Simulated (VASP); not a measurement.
# YS (Pm-3m) in VASP: a series of runs

Runs on YS. Level: r2SCAN. Tasks: single point.

Everything below comes from runs of VASP 6.6.1. Logs are shortened: lines on timing, memory, paths and dates and some standing lists are left out, and cuts for length are marked.

**1. The cell of the first run**

The structure is cubic, space group Pm-3m (No. 221). Conventional cell: a = 3.359 Å, b = 3.359 Å, c = 3.359 Å, α = 90.00°, β = 90.00°, γ = 90.00°. Y (site symmetry m-3m) has 8 S at 2.91 Å and 6 Y at 3.36 Å within 3.8 Å. S (site symmetry m-3m) has 8 Y at 2.91 Å and 6 S at 3.36 Å within 3.8 Å.

**2. Single point, r2SCAN (18.95 Å³/atom)**

File POSCAR:

```
YS
1.0
    3.3592848692      0.0000000000      0.0000000000
    0.0000000000      3.3592848692      0.0000000000
    0.0000000000      0.0000000000      3.3592848692
Y S
1 1
Direct
    0.0000000000      0.0000000000      0.0000000000
    0.5000000000      0.5000000000      0.5000000000
```

File INCAR.step1:

```
SYSTEM = YS
ALGO     = Normal         ! electronic algorithm
EDIFF    = 1E-5           ! SCF threshold, eV
ENCUT    = 550            ! plane-wave cutoff, eV
GGA      = PE             ! functional
GGA_COMPAT= .False.      
ISMEAR   = 0              ! smearing method
LASPH    = .True.         ! aspherical terms in the spheres
LCHARG   = .False.        ! write CHGCAR
LREAL    = .False.        ! projectors in reciprocal space
LWAVE    = .True.         ! write WAVECAR
NBANDS   = 16             ! bands
NELM     = 120            ! most SCF steps
PREC     = Accurate       ! precision mode
SIGMA    = 0.05           ! smearing width, eV
```

File INCAR.step2:

```
SYSTEM = YS
ALGO     = Normal         ! electronic algorithm
EDIFF    = 1E-6           ! SCF threshold, eV
ENCUT    = 550            ! plane-wave cutoff, eV
GGA_COMPAT= .False.      
ISIF     = 2              ! what is computed and relaxed
ISMEAR   = 0              ! smearing method
ISTART   = 1            
LASPH    = .True.         ! aspherical terms in the spheres
LCHARG   = .True.         ! write CHGCAR
LELF     = .True.         ! ELF
LMIXTAU  = .True.       
LREAL    = .False.        ! projectors in reciprocal space
LVHAR    = .True.       
LWAVE    = .False.        ! write WAVECAR
METAGGA  = R2SCAN         ! meta-GGA
NBANDS   = 16             ! bands
NELM     = 120            ! most SCF steps
PREC     = Accurate       ! precision mode
SIGMA    = 0.05           ! smearing width, eV
```

File KPOINTS:

```
k-points
0
Gamma
  10 10 10
  0 0 0
```

Potentials or basis: VASP PAW PBE potentials, release 64 (Y_sv, S).

The run is started by

```bash
> cat potpaw_PBE.64/Y_sv/POTCAR potpaw_PBE.64/S/POTCAR > POTCAR
> cp INCAR.step1 INCAR
> mpirun -np 1 vasp_std > vasp.out
> cp INCAR.step2 INCAR
> mpirun -np 1 vasp_std > vasp.out
```

OUTCAR:

```text
SYSTEM = YS
   EDIFF = 1E-6
   ENCUT = 550
   ISIF = 2
   ISMEAR = 0
   ISTART = 1
   LASPH = .True.
   LREAL = .False.
   METAGGA = R2SCAN
   NELM = 120
   PREC = Accurate

 ion  position               nearest neighbor table
   1  0.000  0.000  0.000-   2 2.91   2 2.91   2 2.91   2 2.91   2 2.91   2 2.91   2 2.91   2 2.91

   2  0.500  0.500  0.500-   1 2.91   1 2.91   1 2.91   1 2.91   1 2.91   1 2.91   1 2.91   1 2.91

  LATTYP: Found a simple cubic cell.
 ALAT       =     3.3592848692

  Lattice vectors:

 A1 = (   3.3592848692,   0.0000000000,   0.0000000000)
 A2 = (   0.0000000000,   3.3592848692,   0.0000000000)
 A3 = (   0.0000000000,   0.0000000000,   3.3592848692)

Analysis of symmetry for initial positions (statically):
=====================================================================
 Subroutine PRICEL returns:
 Original cell was already a primitive cell.

 Routine SETGRP: Setting up the symmetry group for a
 simple cubic supercell.

 Subroutine GETGRP returns: Found 48 space group operations
 (whereof 48 operations were pure point group operations)
 out of a pool of 48 trial point group operations.

The static configuration has the point symmetry O_h .

Analysis of symmetry for dynamics (positions and initial velocities):
=====================================================================
 Subroutine PRICEL returns:
 Original cell was already a primitive cell.

 Routine SETGRP: Setting up the symmetry group for a
 simple cubic supercell.

 Subroutine GETGRP returns: Found 48 space group operations
 (whereof 48 operations were pure point group operations)
 out of a pool of 48 trial point group operations.

The dynamic configuration has the point symmetry O_h .

 Subroutine INISYM returns: Found 48 space group operations
 (whereof 48 operations are pure point group operations),
 and found     1 'primitive' translations

----------------------------------------------------------------------------------------

                                     Primitive cell

  volume of cell :      37.9088

  direct lattice vectors                    reciprocal lattice vectors
     3.359284869  0.000000000  0.000000000     0.297682405  0.000000000  0.000000000
     0.000000000  3.359284869  0.000000000     0.000000000  0.297682405  0.000000000
     0.000000000  0.000000000  3.359284869     0.000000000  0.000000000  0.297682405

  length of vectors
     3.359284869  3.359284869  3.359284869     0.297682405  0.297682405  0.297682405

  position of ions in fractional coordinates (direct lattice)
     0.000000000  0.000000000  0.000000000
     0.500000000  0.500000000  0.500000000

  ion indices of the primitive-cell ions
   primitive index   ion index
                 1           1
                 2           2

----------------------------------------------------------------------------------------

 KPOINTS: k-points

Automatic generation of k-mesh.
 Grid dimensions read from file:
 generate k-points for:   10   10   10

 Generating k-lattice:

  Cartesian coordinates                     Fractional coordinates (reciprocal lattice)
     0.029768241  0.000000000  0.000000000     0.100000000  0.000000000  0.000000000
     0.000000000  0.029768241  0.000000000     0.000000000  0.100000000  0.000000000
     0.000000000  0.000000000  0.029768241     0.000000000  0.000000000  0.100000000

  Length of vectors
     0.029768241  0.029768241  0.029768241

  Shift w.r.t. Gamma in fractional coordinates (k-lattice)
     0.000000000  0.000000000  0.000000000

 Subroutine IBZKPT returns following result:
 ===========================================

 Found     56 irreducible k-points:

 Following reciprocal coordinates:
            Coordinates               Weight
  0.000000  0.000000  0.000000      1.000000
  0.100000  0.000000  0.000000      6.000000
  0.200000  0.000000  0.000000      6.000000
  0.300000  0.000000  0.000000      6.000000
  0.400000  0.000000  0.000000      6.000000
  0.500000  0.000000  0.000000      3.000000
[... 16 lines left out ...]
  0.200000  0.100000  0.100000     24.000000
  0.300000  0.100000  0.100000     24.000000
 [... further k-points ...]
   k-points           NKPTS =     56   k-points in BZ     NKDIM =     56   number of bands    NBANDS=     16
   number of dos      NEDOS =    301   number of ions     NIONS =      2
   total plane-waves  NPLWV =  21952
   dimension x,y,z NGX =    28 NGY =   28 NGZ =   28
   dimension x,y,z NGXF=    56 NGYF=   56 NGZF=   56
   ions per type =               1   1
   NGX,Y,Z   is equivalent  to a cutoff of  13.86, 13.86, 13.86 a.u.
   NGXF,Y,Z  is equivalent  to a cutoff of  27.71, 27.71, 27.71 a.u.
 SYSTEM =  YS
   PREC   = accura    normal or accurate (medium, high low for compatibility)
   ISTART =      1    job   : 0-new  1-cont  2-samecut
   ICHARG =      0    charge: 1-file 2-atom 10-const
   ISPIN  =      1    spin polarized calculation?
   LNONCOLLINEAR =      F non collinear calculations
   LSORBIT =      F    spin-orbit coupling
   LASPH  =      T    aspherical Exc in radial PAW
   ENCUT  =  550.0 eV  40.42 Ry    6.36 a.u.   6.42  6.42  6.42*2*pi/ulx,y,z
   NELM   =    120;   NELMIN=  2; NELMDL=  0     # of ELM steps
   EDIFF  = 0.1E-05   stopping-criterion for ELM
   LREAL  =      F    real-space projection
   EDIFFG = 0.1E-04   stopping-criterion for IOM
   NSW    =      0    number of steps for IOM
   IBRION =     -1    ionic relax: 0-MD 1-quasi-New 2-CG
   NFREE  =      0    steps in history (QN), initial steepest desc. (CG)
   ISIF   =      2    stress and relaxation
   ISYM   =      2    0-nonsym 1-usesym 2-fastsym
   POTIM  = 0.5000    time-step for ionic-motion
   TEBEG  =    0.0;   TEEND  =   0.0 temperature during run
   PSTRESS=    0.0 pullay stress
   NELECT =      17.0000    total number of electrons
   NUPDOWN=      -1.0000    fix difference up-down
   EMIN   =  10.00;   EMAX   =-10.00  energy-range for DOS
   EFERMI =   0.00;   METHOD = LEGACY
   ISMEAR =     0;   SIGMA  =   0.05  broadening in eV -4-tet -1-fermi 0-gaus
   EFERMI_NEDOS =   21; number of points for ismear=-14 and -15
   IALGO  =     38    algorithm
   IMIX   =      4    mixing-type and parameters
     AMIX     =   0.40;   BMIX     =  1.00
     AMIX_MAG =   1.60;   BMIX_MAG =  1.00
  volume/ion in A,a.u.               =      18.95       127.91
  Fermi-wavevector in a.u.,A,eV,Ry     =   1.253077  2.367972 21.363883  1.570201
  Thomas-Fermi vector in A             =   2.386947
   LORBIT       =      0    0 simple, 1 ext, 2 COOP (PROOUT), +10 PAW based schemes
   METAGGA = R2SCAN    functional components
   LHFCALC =     F    Hartree Fock is set to
   AEXX    =    0.0000 exact exchange contribution
   IVDW    =     0    specifies the selected vdW correction
   LEPSILON=     F    determine dielectric tensor
   LRPA    =     F    only Hartree local field effects (RPA)
 non-spin polarized calculation
 Gauss-broadening in eV      SIGMA  =   0.05
  energy-cutoff  :      550.00
  volume of cell :       37.91
 maximum number of plane-waves:      1141
 NGX is ok and might be reduce to    28
   NGX = 13   NGY = 13   NGZ = 13

 number of electron      17.0000000 magnetization

 Free energy of the ion-electron system (eV)
  ---------------------------------------------------
  ext. energy  EPLUGINS =         0.00000000
  ---------------------------------------------------
  free energy    TOTEN  =       -31.99004114 eV

  energy without entropy =      -31.98772660  energy(sigma->0) =      -31.98888387

 E-fermi :   7.4127     XC(G=0): -11.5952

 val. band max:        7.4000892723   @ k =   0.2000   0.2000   0.1000
 cond. band min:       7.4217436413   @ k =   0.4000   0.3000   0.1000
 fundamental gap:      0.0216543690
 Fermi energy:         7.4127096799

 k-point     1 :       0.0000    0.0000    0.0000
  band No.  band energies     occupation
      1     -37.2395      2.00000
      2     -16.3831      2.00000
      3     -16.3831      2.00000
      4     -16.3831      2.00000
      5      -8.3631      2.00000
      6       4.5283      2.00000
[... 8 lines left out ...]
     15      17.1005      0.00000
     16      17.1005      0.00000

 k-point     2 :       0.1000    0.0000    0.0000
  band No.  band energies     occupation
      1     -37.2342      2.00000
      2     -16.4574      2.00000
      3     -16.3766      2.00000
      4     -16.3766      2.00000
      5      -8.2480      2.00000
      6       3.6621      2.00000
[... 8 lines left out ...]
     15      16.3939      0.00000
     16      17.3629      0.00000

 k-point     3 :       0.2000    0.0000    0.0000
  band No.  band energies     occupation
      1     -37.2203      2.00000
      2     -16.6456      2.00000
      3     -16.3598      2.00000
      4     -16.3598      2.00000
      5      -7.9372      2.00000
      6       2.3229      2.00000
[... 8 lines left out ...]
     15      14.9925      0.00000
     16      18.1240      0.00000

 k-point     4 :       0.3000    0.0000    0.0000
  band No.  band energies     occupation
      1     -37.2030      2.00000
      2     -16.8668      2.00000
      3     -16.3388      2.00000
      4     -16.3388      2.00000
      5      -7.5237      2.00000
      6       1.0868      2.00000
[... 8 lines left out ...]
     15      13.6077      0.00000
     16      17.5584      0.00000
[... 324 lines left out ...]
 k-point    22 :       0.1000    0.1000    0.1000
  band No.  band energies     occupation
      1     -37.2237      2.00000
      2     -16.4675      2.00000
      3     -16.4293      2.00000
      4     -16.4293      2.00000
      5      -8.0434      2.00000
      6       3.5470      2.00000
[... 8 lines left out ...]
     15      16.6576      0.00000
     16      16.6577      0.00000

 k-point    23 :       0.2000    0.1000    0.1000
  band No.  band energies     occupation
      1     -37.2100      2.00000
      2     -16.6282      2.00000
      3     -16.4288      2.00000
      4     -16.4114      2.00000
      5      -7.7787      2.00000
      6       2.4064      2.00000
[... 8 lines left out ...]
     15      15.6066      0.00000
     16      17.5443      0.00000

 k-point    24 :       0.3000    0.1000    0.1000
  band No.  band energies     occupation
      1     -37.1929      2.00000
      2     -16.8407      2.00000
      3     -16.4040      2.00000
      4     -16.3891      2.00000
      5      -7.4311      2.00000
      6       1.2652      2.00000
[... 8 lines left out ...]
     15      14.4945      0.00000
     16      17.0298      0.00000

 [... further k-points ...]
[... 5 lines left out ...]
  --------------------------------------------------------------------------------------
  -------------------------------------------------------------------------------------
  Total        0.9956778      0.9956778      0.9956778     -0.0000000      0.0000000     -0.0000000
  in kB       42.0812766     42.0812766     42.0812766     -0.0000000      0.0000000     -0.0000000
  external PRESSURE =      42.0812766 kB  Pullay stress =       0.0000000 kB

 VOLUME and BASIS-vectors are now :
 -----------------------------------------------------------------------------
  energy-cutoff  :      550.00
  volume of cell :       37.91
      direct lattice vectors                 reciprocal lattice vectors
     3.359284869  0.000000000  0.000000000     0.297682405  0.000000000  0.000000000
     0.000000000  3.359284869  0.000000000     0.000000000  0.297682405  0.000000000
     0.000000000  0.000000000  3.359284869     0.000000000  0.000000000  0.297682405

 POSITION                                       TOTAL-FORCE (eV/Angst)
 -----------------------------------------------------------------------------------
      0.00000      0.00000      0.00000         0.000000      0.000000      0.000000
      1.67964      1.67964      1.67964         0.000000      0.000000      0.000000
 -----------------------------------------------------------------------------------
    total drift:                               -0.000000      0.000000      0.000000

  FREE ENERGIE OF THE ION-ELECTRON SYSTEM (eV)
  ---------------------------------------------------
  free  energy   TOTEN  =       -31.9900411439 eV

  energy  without entropy=      -31.9877266020  energy(sigma->0) =      -31.98888387
```

Wall time 5 min (1 thread of Intel Xeon 8481C, shared host); peak memory 0.2 GiB.

What came out:

| Item | Value |
| --- | --- |
| Free energy | -31.9900 eV |
| Pressure | 4.2 GPa |
| Band gap on the k mesh | zero (an odd number of electrons rules out a gap without spin polarisation) |

Levels at points of the mesh, in eV from the Fermi level:
| k point | band 6 | band 7 | band 8 | band 9 | band 10 | band 11 | band 12 | band 13 |
| --- | --- | --- | --- | --- | --- | --- | --- | --- |
| (0.00, 0.00, 0.00) | -2.88 | -2.88 | -2.88 | -1.67 | -1.67 | 2.84 | 4.07 | 4.07 |
| (0.50, 0.00, 0.00) | -7.54 | -3.58 | -3.58 | -0.33 | 4.50 | 4.76 | 4.83 | 5.53 |
| (0.50, 0.50, 0.00) | -5.58 | -5.58 | -2.24 | -1.19 | 1.73 | 1.73 | 1.88 | 6.15 |
| (0.50, 0.50, 0.50) | -6.78 | -6.78 | -6.78 | 4.19 | 4.19 | 4.19 | 6.32 | 6.32 |

Caveat: the cell stands under pressure; the PAW data sets were made with another functional, which shifts forces and pressure a little; an odd number of electrons without spin polarisation forces a metal; a magnetic or distorted state may lie lower.

**3. Single point, r2SCAN**

This run uses another cell than the first one, of 19.82 Å³/atom.

File POSCAR:

```
YS
1.0
    3.4098607457      0.0000000000      0.0000000000
    0.0000000000      3.4098607457      0.0000000000
    0.0000000000      0.0000000000      3.4098607457
Y S
1 1
Direct
    0.0000000000      0.0000000000      0.0000000000
    0.5000000000      0.5000000000      0.5000000000
```

File INCAR.step1:

```
SYSTEM = YS
ALGO = Normal ; EDIFF = 1E-5
ENCUT = 550 ; GGA = PE
GGA_COMPAT = .FALSE. ; ISMEAR = 0
LASPH = .TRUE. ; LCHARG = .FALSE.
LREAL = .FALSE. ; LWAVE = .TRUE.
NBANDS = 16 ; NELM = 120
PREC = Accurate ; SIGMA = 0.05
```

File INCAR.step2:

```
SYSTEM = YS
ALGO = Normal ; EDIFF = 1E-6
ENCUT = 550 ; GGA_COMPAT = .FALSE.
ISIF = 2 ; ISMEAR = 0
ISTART = 1 ; LASPH = .TRUE.
LCHARG = .FALSE. ; LMIXTAU = .TRUE.
LREAL = .FALSE. ; LWAVE = .FALSE.
METAGGA = R2SCAN ; NBANDS = 16
NELM = 120 ; PREC = Accurate
SIGMA = 0.05
```

File KPOINTS:

```
k-points
0
G
  10 10 10
  0 0 0
```

Potentials or basis: VASP PAW PBE potentials, release 64 (Y_sv, S).

The run is started by

```bash
> cat potpaw_PBE.64/Y_sv/POTCAR potpaw_PBE.64/S/POTCAR > POTCAR
> cp INCAR.step1 INCAR
> mpirun -np 1 vasp_std > vasp.out
> cp INCAR.step2 INCAR
> mpirun -np 1 vasp_std > vasp.out
```

OUTCAR:

```text
SYSTEM = YS
   EDIFF = 1E-6
   ENCUT = 550
   ISIF = 2
   ISMEAR = 0
   ISTART = 1
   LASPH = .TRUE.
   LREAL = .FALSE.
   METAGGA = R2SCAN
   NELM = 120
   PREC = Accurate

 ion  position               nearest neighbor table
   1  0.000  0.000  0.000-   2 2.95   2 2.95   2 2.95   2 2.95   2 2.95   2 2.95   2 2.95   2 2.95

   2  0.500  0.500  0.500-   1 2.95   1 2.95   1 2.95   1 2.95   1 2.95   1 2.95   1 2.95   1 2.95

  LATTYP: Found a simple cubic cell.
 ALAT       =     3.4098607457

  Lattice vectors:

 A1 = (   3.4098607457,   0.0000000000,   0.0000000000)
[... 627 lines left out ...]
      4     -16.9161      2.00000
      5      -7.7034      2.00000
      6       1.0105      2.00000
[... 8 lines left out ...]
     15      14.0525      0.00000
     16      16.3449      0.00000

 [... further k-points ...]
[... 5 lines left out ...]
  --------------------------------------------------------------------------------------
  -------------------------------------------------------------------------------------
  Total       -0.1118870     -0.1118870     -0.1118870     -0.0000000     -0.0000000      0.0000000
  in kB       -4.5214776     -4.5214776     -4.5214776     -0.0000000     -0.0000000      0.0000000
  external PRESSURE =      -4.5214776 kB  Pullay stress =       0.0000000 kB

 VOLUME and BASIS-vectors are now :
 -----------------------------------------------------------------------------
  energy-cutoff  :      550.00
  volume of cell :       39.65
      direct lattice vectors                 reciprocal lattice vectors
     3.409860746  0.000000000  0.000000000     0.293267108  0.000000000  0.000000000
     0.000000000  3.409860746  0.000000000     0.000000000  0.293267108  0.000000000
     0.000000000  0.000000000  3.409860746     0.000000000  0.000000000  0.293267108

 POSITION                                       TOTAL-FORCE (eV/Angst)
 -----------------------------------------------------------------------------------
      0.00000      0.00000      0.00000         0.000000      0.000000      0.000000
      1.70493      1.70493      1.70493         0.000000      0.000000      0.000000
 -----------------------------------------------------------------------------------
    total drift:                               -0.000000      0.000000      0.000000

  FREE ENERGIE OF THE ION-ELECTRON SYSTEM (eV)
  ---------------------------------------------------
  free  energy   TOTEN  =       -32.0094706047 eV

  energy  without entropy=      -32.0069426995  energy(sigma->0) =      -32.00820665
```

OUTCAR.step1:

```text
SYSTEM = YS
   EDIFF = 1E-5
   ENCUT = 550
   GGA = PE
   ISMEAR = 0
   LASPH = .TRUE.
   LREAL = .FALSE.
[... 678 lines left out ...]
      0.00000      0.00000      0.00000         0.000000      0.000000      0.000000
      1.70493      1.70493      1.70493         0.000000      0.000000      0.000000
 -----------------------------------------------------------------------------------
    total drift:                               -0.000000      0.000000      0.000000

  FREE ENERGIE OF THE ION-ELECTRON SYSTEM (eV)
  ---------------------------------------------------
  free  energy   TOTEN  =       -13.8569580070 eV

  energy  without entropy=      -13.8544164171  energy(sigma->0) =      -13.85568721
```

It took 2.5 min on 1 thread of Intel Xeon (Emerald Rapids), shared host; peak memory 0.2 GiB.

What came out:

```
Free energy            : -32.0095 eV
Pressure               : -0.5 GPa
Band gap on the k mesh : zero (an odd number of electrons rules out a gap without spin polarisation)
```

Caveat: the PAW data sets were made with another functional, which shifts forces and pressure a little; an odd number of electrons without spin polarisation forces a metal; a magnetic or distorted state may lie lower.

The gap in the log of VASP goes by the Fermi energy; the results here count the filled bands.